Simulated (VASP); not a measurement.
Method: PBE GGA, VASP's PBE PAW potentials (set 64) (plane waves; VASP).

A VASP calculation is set up with these files.

INCAR:
```
ALGO = Normal
DIPOL = 0.5 0.5 0.5
EDIFF = 1E-6
ENCUT = 400
GGA = PE
IDIPOL = 3
ISMEAR = 1
LASPH = .TRUE.
LCHARG = .FALSE.
LDIPOL = .TRUE.
LMAXMIX = 6
LORBIT = 11
LREAL = .FALSE.
LVHAR = .TRUE.
LWAVE = .FALSE.
NELM = 100
NELMIN = 4
PREC = Normal
SIGMA = 0.1
SYSTEM = Ta16F
```

### KPOINTS
```
Automatic mesh
0
Gamma
5 6 1
0 0 0
```

File POSCAR:
```
Ta16F
1
    6.6175636850     0.0000000000     0.0000000000
    3.3087818425     4.6793244014     0.0000000000
    0.0000000000     0.0000000000    21.0562424022
Ta F
16 1
Direct
  0.7495157165   0.4990241777   0.3385593222
  0.2514601057   0.4990241777   0.3385593222
  0.7504299762   0.9991400476   0.3379749455
  0.2498692260   0.0002615479   0.3388787992
  0.0011154050   0.9993624539   0.4442495722
  0.4995221411   0.9993624539   0.4442495722
  0.9995302643   0.5009394714   0.4442462943
  0.5011571446   0.4976857108   0.4440444857
  0.7517620756   0.5002351172   0.5550109409
  0.2480028073   0.5002351172   0.5550109409
  0.7499557891   0.0000884219   0.5556798846
  0.2506592278   0.9986815443   0.5576718135
  0.9933002382   0.9997615007   0.6651161029
  0.5069382611   0.9997615007   0.6651161029
  0.9916293509   0.5167412981   0.6618389974
  0.5060073271   0.4879853459   0.6561554243
  0.1866449435   0.1267101131   0.7291654793
```

POTCAR, in this order: Ta F (PBE.64 set). Program: vasp_std. Read from the step before: WAVECAR.

The run wrote:

### OUTCAR
```
 ion  position               nearest neighbor table
   1  0.750  0.499  0.339-   8 2.77   7 2.78   3 2.86   4 2.86   4 2.87   3 2.87   5 3.23   6 3.23
                             2 3.30   2 3.32
   2  0.251  0.499  0.339-   8 2.77   7 2.78   3 2.86   4 2.86   4 2.87   3 2.87   6 3.23   5 3.23
                             1 3.30   1 3.32
   3  0.750  0.999  0.338-   5 2.79   6 2.79   1 2.86   2 2.86   2 2.87   1 2.87   8 3.23   7 3.23
                             4 3.31   4 3.31
   4  0.250  0.000  0.339-   5 2.76   6 2.76   2 2.86   1 2.86   1 2.87   2 2.87   7 3.23   8 3.23
                             3 3.31   3 3.31
   5  0.001  0.999  0.444-   4 2.76   3 2.79   8 2.86   7 2.86   7 2.87   8 2.87  11 2.87  12 2.90
                             1 3.23   2 3.23   6 3.30  10 3.30   9 3.31   6 3.32
   6  0.500  0.999  0.444-   4 2.76   3 2.79   8 2.86   7 2.86   7 2.87   8 2.87  11 2.87  12 2.90
                             2 3.23   1 3.23   5 3.30   9 3.30  10 3.31   5 3.32
   7  1.000  0.501  0.444-   2 2.78   1 2.78   9 2.85  10 2.85   5 2.86   6 2.86   6 2.87   5 2.87
                             4 3.23   3 3.23   8 3.31   8 3.31  11 3.31  12 3.35
   8  0.501  0.498  0.444-   1 2.77   2 2.77   6 2.86   5 2.86   5 2.87   6 2.87  10 2.87   9 2.87
                             3 3.23   4 3.23  11 3.31   7 3.31   7 3.31  12 3.35
   9  0.752  0.500  0.555-  16 2.71  15 2.79   7 2.85  11 2.86  12 2.86  12 2.87   8 2.87  11 2.87
                            10 3.28  14 3.29  13 3.30   6 3.30   5 3.31  10 3.33
  10  0.248  0.500  0.555-  16 2.71  15 2.79   7 2.85  11 2.86  12 2.86  12 2.87   8 2.87  11 2.87
                             9 3.28  13 3.29  14 3.30   5 3.30   6 3.31   9 3.33
  11  0.750  0.000  0.556-  13 2.81  14 2.81  10 2.86   9 2.86   9 2.87  10 2.87   5 2.87   6 2.87
                            16 3.11  15 3.18   8 3.31  12 3.31  12 3.31   7 3.31
  12  0.251  0.999  0.558-  13 2.83  14 2.83   9 2.86  10 2.86  10 2.87   9 2.87   5 2.90   6 2.90
                            16 3.16  15 3.27  11 3.31  11 3.31   8 3.35   7 3.35
  13  0.993  1.000  0.665-  17 2.25  15 2.78  16 2.80  11 2.81  12 2.83  16 2.94  15 2.96  14 3.22
                            10 3.29   9 3.30  14 3.40
  14  0.507  1.000  0.665-  17 2.25  15 2.78  16 2.80  11 2.81  12 2.83  16 2.94  15 2.96  13 3.22
                             9 3.29  10 3.30  13 3.40
  15  0.992  0.517  0.662-  17 2.31  14 2.78  13 2.78   9 2.79  10 2.79  13 2.96  14 2.96  11 3.18
                            12 3.27  16 3.31  16 3.31
  16  0.506  0.488  0.656-   9 2.71  10 2.71  13 2.80  14 2.80  14 2.94  13 2.94  11 3.11  12 3.16
                            15 3.31  15 3.31
  17  0.187  0.127  0.729-  14 2.25  13 2.25  15 2.31
  LATTYP: Found a base centered orthorhombic cell.
 ALAT       =     6.6175636850
 B/A-ratio  =     1.4142136364
 C/A-ratio  =     3.1818722727
 Subroutine PRICEL returns:
 Original cell was already a primitive cell.
 Subroutine GETGRP returns: Found  2 space group operations
The static configuration has the point symmetry C_1 .
 The point group associated with its full space group is C_1h.
The dynamic configuration has the point symmetry C_1 .
 Subroutine INISYM returns: Found  2 space group operations
 Subroutine IBZKPT returns following result:
 Found     16 irreducible k-points:

 Following reciprocal coordinates:
            Coordinates               Weight
  0.000000  0.000000  0.000000      1.000000
  0.200000 -0.000000  0.000000      2.000000
  0.400000  0.000000  0.000000      2.000000
  0.000000  0.166667  0.000000      2.000000
  0.200000  0.166667  0.000000      2.000000
  0.400000  0.166667  0.000000      2.000000
 -0.400000  0.166667  0.000000      2.000000
 -0.200000  0.166667  0.000000      2.000000
  0.000000  0.333333  0.000000      2.000000
  0.200000  0.333333  0.000000      2.000000
  0.400000  0.333333  0.000000      2.000000
 -0.400000  0.333333  0.000000      2.000000
 -0.200000  0.333333  0.000000      2.000000
  0.000000  0.500000  0.000000      1.000000
  0.200000  0.500000  0.000000      2.000000
  0.400000  0.500000  0.000000      2.000000
   k-points           NKPTS =     16   k-points in BZ     NKDIM =     16   number of bands    NBANDS=     52
   number of dos      NEDOS =    301   number of ions     NIONS =     17
   total plane-waves  NPLWV =  96768
   dimension x,y,z NGX =    32 NGY =   28 NGZ =  108
   dimension x,y,z NGXF=    64 NGYF=   56 NGZF=  216
   ions per type =              16   1
   PREC   = normal    normal or accurate (medium, high low for compatibility)
   ISTART =      1    job   : 0-new  1-cont  2-samecut
   ICHARG =      0    charge: 1-file 2-atom 10-const
...
```

### OSZICAR
```
       N       E                     dE             d eps       ncg     rms          rms(c)
DAV:   1    -0.187136907190E+03   -0.18714E+03   -0.11077E-02  2928   0.277E-01    0.194E-01
DAV:   2    -0.187359750440E+03   -0.22284E+00   -0.11665E+00  3096   0.275E+00    0.197E+00
DAV:   3    -0.187133135066E+03    0.22662E+00   -0.10424E+00  3212   0.247E+00    0.138E-01
DAV:   4    -0.187134268878E+03   -0.11338E-02   -0.24055E-02  2512   0.357E-01    0.348E-02
DAV:   5    -0.187134379255E+03   -0.11038E-03   -0.18128E-03  2608   0.113E-01    0.220E-02
DAV:   6    -0.187134372669E+03    0.65864E-05   -0.12445E-04  2440   0.318E-02    0.148E-02
DAV:   7    -0.187134371919E+03    0.74991E-06   -0.14044E-05  2552   0.101E-02    0.120E-02
DAV:   8    -0.187134367845E+03    0.40744E-05   -0.12405E-05  2064   0.963E-03    0.692E-03
DAV:   9    -0.187134367683E+03    0.16192E-06   -0.58283E-06  1624   0.757E-03
   1 F= -.18713437E+03 E0= -.18713681E+03  d E =0.732851E-02
```

File OUTCAR:
```
------------------------ aborting loop because EDIFF is reached ----------------------------------------
  FORCE on cell =-STRESS in cart. coord.  units (eV):
  Direction    XX          YY          ZZ          XY          YZ          ZX
  --------------------------------------------------------------------------------------
  Total       -9.6241636     -8.1724210     -1.8078799      0.0000000      0.1560669      0.0000000
  in kB      -23.6489262    -20.0816392     -4.4424035      0.0000000      0.3834947      0.0000000
  external PRESSURE =     -16.0576563 kB  Pullay stress =       0.0000000 kB
  volume of cell :      652.02
      direct lattice vectors                 reciprocal lattice vectors
     6.617563685  0.000000000  0.000000000     0.151113015 -0.106853032  0.000000000
     3.308781843  4.679324401  0.000000000     0.000000000  0.213706064  0.000000000
     0.000000000  0.000000000 21.056242402     0.000000000  0.000000000  0.047491854
 POSITION                                       TOTAL-FORCE (eV/Angst)
 -----------------------------------------------------------------------------------
      6.61113      2.33510      7.12879        -0.001956     -0.006452      0.006166
      3.31522      2.33510      7.12879         0.001956     -0.006452      0.006166
      8.27195      4.67530      7.11648         0.000000      0.005223      0.026390
      1.65439      0.00122      7.13551         0.000000     -0.009054      0.019490
      3.31405      4.67634      9.35423        -0.012884     -0.003643      0.007597
      6.61229      4.67634      9.35423         0.012884     -0.003643      0.007597
      8.27195      2.34406      9.35416         0.000000     -0.007151      0.005803
      4.96317      2.32883      9.34991         0.000000      0.006235      0.016822
      6.63000      2.34076     11.68644         0.000130     -0.006341     -0.009017
      3.29634      2.34076     11.68644        -0.000130     -0.006341     -0.009017
      4.96317      0.00041     11.70053         0.000000     -0.001403     -0.028105
      4.96317      4.67315     11.74247        -0.000000      0.021460     -0.014441
      9.88122      4.67821     14.00485         0.012246     -0.004127     -0.001834
      6.66269      4.67821     14.00485        -0.012246     -0.004127     -0.001834
      8.27195      2.41800     13.93584         0.000000     -0.003650      0.006913
      4.96317      2.28344     13.81617         0.000000      0.004708      0.009830
      1.65439      0.59292     15.35349        -0.000000      0.024758     -0.048526
 -----------------------------------------------------------------------------------
    total drift:                                0.000240      0.001251     -0.001165
  FREE ENERGIE OF THE ION-ELECTRON SYSTEM (eV)
  ---------------------------------------------------
  free  energy   TOTEN  =      -187.1343676828 eV

  energy  without entropy=     -187.1416961969  energy(sigma->0) =     -187.13681052

 total charge

# of ion       s       p       d       tot
------------------------------------------
    1        0.723   0.511   3.292   4.526
    2        0.723   0.511   3.292   4.526
    3        0.722   0.512   3.275   4.509
    4        0.723   0.509   3.303   4.535
    5        0.719   0.747   3.353   4.819
    6        0.719   0.747   3.353   4.819
    7        0.718   0.748   3.370   4.837
    8        0.720   0.745   3.373   4.838
    9        0.720   0.745   3.387   4.852
   10        0.720   0.745   3.387   4.852
   11        0.717   0.782   3.316   4.815
   12        0.709   0.745   3.310   4.763
   13        0.697   0.542   3.288   4.527
   14        0.697   0.542   3.288   4.527
   15        0.700   0.567   3.310   4.577
   16        0.738   0.553   3.353   4.644
   17        1.778   4.340   0.000   6.117
--------------------------------------------------
tot         13.245  14.589  53.251  81.084
```
(Selected blocks of OUTCAR.)

File OUTCAR:
```
 val. band max:        0.2186151448   @ k =   0.2000   0.3333   0.0000

 cond. band min:       0.2267310680   @ k =  -0.2000   0.1667   0.0000


 Fermi energy:         0.2236204738

 k-point     1 :       0.0000    0.0000    0.0000
  band No.  band energies     occupation
      1     -25.1462      2.00000
      2      -7.4468      2.00000
      3      -7.2078      2.00000
      4      -7.0157      2.00000
      5      -6.9219      2.00000
      6      -5.9208      2.00000
      7      -4.6304      2.00000
      8      -4.1852      2.00000
      9      -3.8914      2.00000
     10      -3.8781      2.00000
     11      -3.8364      2.00000
     12      -3.8149      2.00000
     13      -3.7599      2.00000
     14      -3.3863      2.00000
     15      -3.3126      2.00000
     16      -3.1101      2.00000
     17      -3.0949      2.00000
     18      -3.0165      2.00000
     19      -2.9360      2.00000
     20      -2.8981      2.00000
     21      -2.5753      2.00000
     22      -2.2306      2.00000
     23      -1.3348      2.00000
     24      -1.2449      2.00000
     25      -1.2431      2.00000
     26      -1.2278      2.00000
     27      -1.2218      2.00000
     28      -1.1077      2.00000
     29      -1.0661      2.00000
     30      -1.0608      2.00000
     31      -0.9874      2.00000
     32      -0.9117      2.00000
     33      -0.8803      2.00000
     34      -0.3961      2.00000
     35      -0.2796      2.00000
     36      -0.0218      2.00284
     37       0.0726      2.05441
     38       0.1355      2.01585
     39       0.1385      2.00411
     40       0.1634      1.84161
     41       0.3098     -0.00847
     42       0.3563     -0.06816
     43       0.7342     -0.00000
     44       0.7977     -0.00000
     45       0.9492     -0.00000
     46       1.1600     -0.00000
     47       1.4796     -0.00000
     48       1.4921     -0.00000
     49       1.5524     -0.00000
     50       1.6470     -0.00000
     51       1.8205     -0.00000
...
```

This is a static run at fixed atomic positions: the electronic loop converged, but the geometry is not fully relaxed, with forces of up to about 0.05 eV/Å left.  At this cut-off the stress carries a Pulay error, which pulls relaxed volumes low. Unless said otherwise, spin-orbit coupling is left out, though it shifts the bands of the heavy elements here.

The cell is a thin slab with vacuum, built from Ta (bcc): (110) face, F adsorbed.
